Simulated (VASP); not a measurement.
All values below come from PBE GGA, VASP's PBE PAW potentials (set 64) (plane waves; VASP).

Input for VASP

INCAR:
```
! general
SYSTEM =HgS
PREC   =Accurate
ENCUT  =500   ! plane-wave cut-off (eV)
LREAL  =.FALSE.
LASPH  =.TRUE.

! electronic loop
EDIFF  =1E-6   ! SCF stop (eV)
NELM   =100
ALGO   =Normal
LMAXMIX=6

! smearing
ISMEAR =1   ! Methfessel-Paxton
SIGMA  =0.1   ! width (eV)

! functional
GGA    =PE   ! PBE

! ions
IBRION =2
NSW    =40
ISIF   =3
EDIFFG =-0.02
PSTRESS=450   ! kbar

! output
LWAVE  =.FALSE.
LCHARG =.FALSE.
```

POSCAR:
```
HgS
1.0
  0.0000000000   2.6563754396   2.6563754396
  2.6563754396   0.0000000000   2.6563754396
  2.6563754396   2.6563754396   0.0000000000
Hg S
1 1
Direct
  0.0000000000   0.0000000000   0.0000000000
  0.2500000000   0.2500000000   0.2500000000
```

### KPOINTS
```
Automatic mesh
0
Gamma
12 12 12
0 0 0
```

POTCAR, in this order: Hg S (PBE.64 set). Program: vasp_std.

### Question
What will the output report for the number of irreducible k-points (NKPTS), largest plane-wave count, number of space-group operations, FFT grid (NGX, NGY, NGZ)?

### Answer

```yaml
number of irreducible k-points (NKPTS): 72
largest_plane_wave_count: 963
number_of_space_group_operations: 24
FFT grid (NGX, NGY, NGZ): 28 × 28 × 28
```

The compound is HgS in the zinc blende structure, metacinnabar; cinnabar is the stable form at ambient conditions, and zinc blende at this pressure is hypothetical. It was relaxed first under an external pressure of 45 GPa.
